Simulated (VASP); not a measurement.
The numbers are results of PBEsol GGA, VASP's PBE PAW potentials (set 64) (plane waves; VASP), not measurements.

A VASP calculation is set up with these files.

POSCAR:
```
LiHg
1.0
  3.2528266832   0.0000000000   0.0000000000
  0.0000000000   3.2528266832   0.0000000000
  0.0000000000   0.0000000000   3.2528266832
Li Hg
1 1
Cart
  1.6264133416   1.6264133416   1.6264133416
  0.0000000000   0.0000000000   0.0000000000
```

File KPOINTS:
```
Regular mesh
0
G
  10 10 10
0 0 0
```

INCAR:
```
# general
SYSTEM =LiHg
PREC   =Accurate
ENCUT  =520   # plane-wave cut-off (eV)
LREAL  =F   # projection in real space or not
LASPH  =T   # aspherical one-centre terms

# electronic loop
EDIFF  =1E-6
NELM   =100   # most electronic steps
ALGO   =Normal   # blocked Davidson
LMAXMIX=6

# smearing
ISMEAR =1   # Methfessel-Paxton
SIGMA  =0.1

# functional
GGA    =PS   # PBEsol

# ions
IBRION =2
NSW    =60
ISIF   =3   # ions, shape and volume
EDIFFG =-0.01   # ionic stop

# output
LWAVE  =F
LCHARG =F
```

POTCAR, in this order: Li_sv Hg (PBE.64 set). Program: vasp_std.

Output of the run:

OSZICAR:
```
       N       E                     dE             d eps       ncg     rms          rms(c)
DAV:   1     0.883457164563E+02    0.88346E+02   -0.76114E+03  1256   0.136E+03
DAV:   2     0.760022066933E+00   -0.87586E+02   -0.81859E+02  1280   0.304E+02
DAV:   3    -0.369834571096E+01   -0.44584E+01   -0.44318E+01  2317   0.584E+01
DAV:   4    -0.376114089387E+01   -0.62795E-01   -0.62771E-01  1407   0.592E+00
DAV:   5    -0.376182755212E+01   -0.68666E-03   -0.68664E-03  1694   0.502E-01    0.354E+00
DAV:   6    -0.343309692501E+01    0.32873E+00   -0.92995E-01  1388   0.121E+01    0.249E+00
DAV:   7    -0.341335155585E+01    0.19745E-01   -0.51767E-02  1412   0.202E+00    0.147E+00
DAV:   8    -0.340732930198E+01    0.60223E-02   -0.48505E-03  1376   0.926E-01    0.710E-02
DAV:   9    -0.340731145107E+01    0.17851E-04   -0.17143E-04  1482   0.154E-01    0.242E-02
DAV:  10    -0.340731347204E+01   -0.20210E-05   -0.22202E-05  1402   0.588E-02    0.926E-03
DAV:  11    -0.340731364194E+01   -0.16990E-06   -0.10715E-06   929   0.111E-02
   1 F= -.34073136E+01 E0= -.34070194E+01  d E =-.340731E+01
```

**OUTCAR**
```
------------------------ aborting loop because EDIFF is reached ----------------------------------------
  FORCE on cell =-STRESS in cart. coord.  units (eV):
  Direction    XX          YY          ZZ          XY          YZ          ZX
  --------------------------------------------------------------------------------------
  Total       -0.0034649     -0.0034649     -0.0034649      0.0000000      0.0000000     -0.0000000
  in kB       -0.1612948     -0.1612948     -0.1612948      0.0000000      0.0000000     -0.0000000
  external PRESSURE =      -0.1612948 kB  Pullay stress =       0.0000000 kB
  volume of cell :       34.42
      direct lattice vectors                 reciprocal lattice vectors
     3.252826683  0.000000000  0.000000000     0.307424925  0.000000000  0.000000000
     0.000000000  3.252826683  0.000000000     0.000000000  0.307424925  0.000000000
     0.000000000  0.000000000  3.252826683     0.000000000  0.000000000  0.307424925
  FREE ENERGIE OF THE ION-ELECTRON SYSTEM (eV)
  ---------------------------------------------------
  free  energy   TOTEN  =        -3.4073136419 eV

  energy  without entropy=       -3.4064310552  energy(sigma->0) =       -3.40701945

 reached required accuracy - stopping structural energy minimisation
```
(Selected blocks of OUTCAR.)

The structure comes from a computed database's LiHg entry (Pm-3m); how it stands against other phases isn't given here. It was relaxed first. The start is the result of an earlier pass. The electron count is odd and the run is not spin-polarised, which forces a metal.
